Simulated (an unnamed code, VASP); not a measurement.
# Cross-check of TiAu (Ti-Au-Au-Ti stack, (100) layers) between VASP and the unnamed code, part 3 of 3

One calculation is typed for both programs; each brings its own data sets. How far apart do they land? The cell is taken from a series of runs on this material, whose earlier steps may have relaxed, scaled, displaced or heated it; both programs get it as it stands.

VASP 6.6.1 and the unnamed code.

So far: Starting point; the unnamed code: zone-centre phonons, PBEsol; VASP: zone-centre phonons, PBEsol.

## Step 3: VASP: zone-centre phonons, PBEsol (continued)

Level of this step: PBEsol; plane waves and PAW (Ti_sv, Au) (VASP).

Numbers of over 12 decimals in the logs are rounded to 6 here.

From OUTCAR (step 3):

```text
ion  position               nearest neighbor table
   1  0.000  0.000  0.151-   3 2.79   3 2.79   3 2.79   3 2.79
   2  0.500  0.500  0.324-   4 2.79   4 2.79   4 2.79   4 2.79
   3  0.500  0.500  0.206-   1 2.79   1 2.79   1 2.79   1 2.79   4 3.00   4 3.00   4 3.00   4 3.00

  LATTYP: Found a simple tetragonal cell.
 ALAT       =     2.7569083539
 C/A-ratio  =    13.0726145113

 Subroutine GETGRP returns: Found 16 space group operations
 (whereof  8 operations were pure point group operations)

The static configuration has the point symmetry C_4v.
 The point group associated with its full space group is D_4h.

 Found     10 irreducible k-points:

   k-points           NKPTS =     10   k-points in BZ     NKDIM =     10   number of bands    NBANDS=     29

   dimension x,y,z NGX =    20 NGY =   20 NGZ =  270
   dimension x,y,z NGXF=    40 NGYF=   40 NGZF=  540

   ENCUT  =  500.0 eV  36.75 Ry    6.06 a.u.   5.03  5.03 65.71*2*pi/ulx,y,z

   NELECT =      46.0000    total number of electrons

 k-points in reciprocal lattice and weights: Automatic mesh
   0.00000000  0.00000000  0.00000000       0.028
   0.16666667  0.00000000  0.00000000       0.111
   0.33333333  0.00000000  0.00000000       0.111
   0.50000000  0.00000000  0.00000000       0.056
   0.16666667  0.16666667  0.00000000       0.111
   0.33333333  0.16666667  0.00000000       0.222
   0.50000000  0.16666667  0.00000000       0.111
   0.33333333  0.33333333  0.00000000       0.111
   0.50000000  0.33333333  0.00000000       0.111
   0.50000000  0.50000000  0.00000000       0.028

 average (electrostatic) potential at core
       1 -81.6689       2 -81.6689       3 -74.8768       4 -74.8768

  Total        0.8233829      0.8233829     -0.9281193      0.0000000      0.0000000      0.0000000
  in kB        4.8159612      4.8159612     -5.4285636      0.0000000      0.0000000      0.0000000
  external PRESSURE =       1.4011196 kB  Pullay stress =       0.0000000 kB

  energy-cutoff  :      500.00
  volume of cell :      273.92
      direct lattice vectors                 reciprocal lattice vectors
     2.756908354  0.000000000  0.000000000     0.362725151  0.000000000  0.000000000
     0.000000000  2.756908354  0.000000000     0.000000000  0.362725151  0.000000000
     0.000000000  0.000000000 36.040000154     0.000000000  0.000000000  0.027746948

 POSITION                                       TOTAL-FORCE (eV/Angst)
 -----------------------------------------------------------------------------------
      0.00000      0.00000      5.42907        -0.000000     -0.000000      0.132977
      1.37845      1.37845     11.69093        -0.000000      0.000000     -0.132977
      1.37845      1.37845      7.42186        -0.000000     -0.000000      0.023074
      0.00000      0.00000      9.69814         0.000000      0.000000     -0.023074
 -----------------------------------------------------------------------------------
    total drift:                               -0.000000      0.000000     -0.000191

 Eigenvectors and eigenvalues of the dynamical matrix
 ----------------------------------------------------

   1 f  =    5.864441 THz    36.847368 2PiTHz  195.616686 cm-1    24.253367 meV
             X         Y         Z           dx          dy          dz
      0.000000  0.000000  5.429070     0.000000   -0.000000   -0.634308
      1.378454  1.378454 11.690930    -0.000000    0.000000   -0.634308
      1.378454  1.378454  7.421864    -0.000000   -0.000000    0.312494
      0.000000  0.000000  9.698136     0.000000   -0.000000    0.312494

   2 f  =    5.829003 THz    36.624705 2PiTHz  194.434607 cm-1    24.106808 meV
             X         Y         Z           dx          dy          dz
      0.000000  0.000000  5.429070     0.000000   -0.000000   -0.610651
      1.378454  1.378454 11.690930    -0.000000    0.000000    0.610651
      1.378454  1.378454  7.421864    -0.000000    0.000000    0.356518
      0.000000  0.000000  9.698136     0.000000   -0.000000   -0.356518

   3 f  =    4.041528 THz    25.393667 2PiTHz  134.810851 cm-1    16.714408 meV
             X         Y         Z           dx          dy          dz
      0.000000  0.000000  5.429070    -0.154605    0.602906   -0.000000
      1.378454  1.378454 11.690930     0.154605   -0.602906   -0.000000
      1.378454  1.378454  7.421864     0.083352   -0.325044    0.000000
      0.000000  0.000000  9.698136    -0.083352    0.325044    0.000000

   4 f  =    4.041528 THz    25.393667 2PiTHz  134.810851 cm-1    16.714408 meV
             X         Y         Z           dx          dy          dz
      0.000000  0.000000  5.429070     0.602906    0.154605    0.000000
      1.378454  1.378454 11.690930    -0.602906   -0.154605    0.000000
      1.378454  1.378454  7.421864    -0.325044   -0.083352   -0.000000
      0.000000  0.000000  9.698136     0.325044    0.083352    0.000000

   5 f  =    3.909504 THz    24.564141 2PiTHz  130.407033 cm-1    16.168404 meV
             X         Y         Z           dx          dy          dz
      0.000000  0.000000  5.429070     0.377866   -0.510212   -0.000000
      1.378454  1.378454 11.690930     0.377866   -0.510212   -0.000000
      1.378454  1.378454  7.421864    -0.185266    0.250155    0.000000
      0.000000  0.000000  9.698136    -0.185266    0.250155   -0.000000

   6 f  =    3.909504 THz    24.564141 2PiTHz  130.407033 cm-1    16.168404 meV
             X         Y         Z           dx          dy          dz
      0.000000  0.000000  5.429070     0.510212    0.377866   -0.000000
      1.378454  1.378454 11.690930     0.510212    0.377866   -0.000000
      1.378454  1.378454  7.421864    -0.250155   -0.185266    0.000000
      0.000000  0.000000  9.698136    -0.250155   -0.185266   -0.000000

   7 f  =    2.514740 THz    15.800578 2PiTHz   83.882702 cm-1    10.400125 meV
             X         Y         Z           dx          dy          dz
      0.000000  0.000000  5.429070     0.000000   -0.000000    0.356518
      1.378454  1.378454 11.690930    -0.000000    0.000000   -0.356518
      1.378454  1.378454  7.421864     0.000000   -0.000000    0.610651
      0.000000  0.000000  9.698136    -0.000000    0.000000   -0.610651

   8 f  =    1.215212 THz     7.635404 2PiTHz   40.535117 cm-1     5.025712 meV
             X         Y         Z           dx          dy          dz
      0.000000  0.000000  5.429070     0.284333    0.178203   -0.000000
      1.378454  1.378454 11.690930    -0.284333   -0.178203   -0.000000
      1.378454  1.378454  7.421864     0.527393    0.330538   -0.000000
      0.000000  0.000000  9.698136    -0.527393   -0.330538   -0.000000

   9 f  =    1.215212 THz     7.635404 2PiTHz   40.535117 cm-1     5.025712 meV
             X         Y         Z           dx          dy          dz
      0.000000  0.000000  5.429070     0.178203   -0.284333    0.000000
      1.378454  1.378454 11.690930    -0.178203    0.284333    0.000000
      1.378454  1.378454  7.421864     0.330538   -0.527393    0.000000
      0.000000  0.000000  9.698136    -0.330538    0.527393    0.000000

  10 f/i=    0.001819 THz     0.011427 2PiTHz    0.060662 cm-1     0.007521 meV
             X         Y         Z           dx          dy          dz
      0.000000  0.000000  5.429070     0.000000   -0.000000   -0.312494
      1.378454  1.378454 11.690930     0.000000   -0.000000   -0.312494
      1.378454  1.378454  7.421864     0.000000   -0.000000   -0.634308
      0.000000  0.000000  9.698136     0.000000   -0.000000   -0.634308

  11 f/i=    0.008638 THz     0.054274 2PiTHz    0.288131 cm-1     0.035724 meV
             X         Y         Z           dx          dy          dz
      0.000000  0.000000  5.429070     0.140067   -0.277997    0.000000
      1.378454  1.378454 11.690930     0.140067   -0.277997    0.000000
      1.378454  1.378454  7.421864     0.285679   -0.566998    0.000000
      0.000000  0.000000  9.698136     0.285679   -0.566998    0.000000

  12 f/i=    0.008638 THz     0.054274 2PiTHz    0.288131 cm-1     0.035724 meV
             X         Y         Z           dx          dy          dz
      0.000000  0.000000  5.429070    -0.277997   -0.140067    0.000000
      1.378454  1.378454 11.690930    -0.277997   -0.140067    0.000000
      1.378454  1.378454  7.421864    -0.566998   -0.285679    0.000000
      0.000000  0.000000  9.698136    -0.566998   -0.285679    0.000000

 ELASTIC MODULI CONTR FROM IONIC RELAXATION (kBar)
 Direction    XX          YY          ZZ          XY          YZ          ZX
 --------------------------------------------------------------------------------
 XX        -217.6626   -217.6626   -284.4723      0.0000      0.0000      0.0000
 YY        -217.6626   -217.6626   -284.4723      0.0000      0.0000      0.0000
 ZZ        -284.4723   -284.4723   -371.9554      0.0000      0.0000      0.0000
 XY           0.0000      0.0000      0.0000      0.0000      0.0000      0.0000
 YZ           0.0000      0.0000      0.0000      0.0000   -212.8130      0.0000
 ZX           0.0000      0.0000      0.0000      0.0000      0.0000   -157.6535
 --------------------------------------------------------------------------------
```

## Step 4: Comparison

Known differences besides the potentials themselves: the unnamed code cuts the interaction across the vacuum, VASP repeats the sheet without a dipole correction; VASP's run holds the zone centre alone; the data sets hold 62 valence electrons in the unnamed code (on its PAW soft_1 files) and 46 in VASP; the cutoff is 420 eV in the unnamed code and 500 eV in VASP; the unnamed code makes its cores anew for this functional, VASP keeps those of its PBE data sets. Total energies have different zeros and are not compared.

The two programs side by side:

| quantity | unnamed code | VASP | difference |
| --- | --- | --- | --- |
| optical mode 1 to 2 (cm⁻¹) | 41.2 | 40.5 | +0.7 |
| optical mode 3 (cm⁻¹) | 83.9 | 83.9 | +0.01 % |
| optical mode 4 to 5 (cm⁻¹) | 130.0 | 130.4 | -0.29 % |
| optical mode 6 to 7 (cm⁻¹) | 134.1 | 134.8 | -0.56 % |
| optical mode 8 (cm⁻¹) | 194.1 | 194.4 | -0.15 % |
| optical mode 9 (cm⁻¹) | 194.8 | 195.6 | -0.42 % |

Modes are paired by rising frequency, not by their patterns, so a pair may set unlike modes beside each other; they are those without the splitting of longitudinal modes. Where the cell holds vacuum, a pressure given here is an average over it and none of the material.

## Step 5: Results

```json
{
 "r.m.s. difference of the optical zone-centre modes, each program's sorted by frequency (zone-centre phonons, PBEsol)": "0.59 cm⁻¹",
 "difference in optical mode 6 to 7 (zone-centre phonons, PBEsol)": "-0.6 %"
}
```

What this shows: The r.m.s. difference of the optical zone-centre modes, each program's sorted by frequency is 0.59 cm⁻¹ (zone-centre phonons, PBEsol). The data sets hold unlike numbers of valence electrons (62 in the unnamed code and 46 in VASP), so part of the differences may come from the potentials. Among the rows given in per cent, the largest difference of the zone-centre phonons, PBEsol pair is in optical mode 6 to 7, -0.6 %. How closely two codes agree says nothing of how well the functional describes the real material.

Wall times of the underlying runs (DFPT phonons, PBEsol, TiAu, 4 atoms, k-mesh 6×6×1), on shared hosts:

| program | cutoff | q-mesh | hardware | wall time |
| --- | --- | --- | --- | --- |
| VASP | 500 eV | – | 2 MPI ranks of Intel Xeon Platinum 8259CL at 2.50GHz (Skylake/Cascade Lake) | not given |
| unnamed code | 420 eV | 2×2×1 | 4 threads of Arm Neoverse V1 | 3.5 min |

[Lines on the potential files, build, host, timing and source positions are cut from VASP's logs without a mark.]

[Logs are printed without paths, hosts, clocks, repeated set-up lines and the standing remarks that a program may print on its own settings, such as how far it seeks lower states.]

[Hosts, paths, dates, database ids (printed as entryN), source tags and the programs' standing remarks are cut or masked in the printed files.]

[VASP runs that did not converge can be left out without a line of their own.]
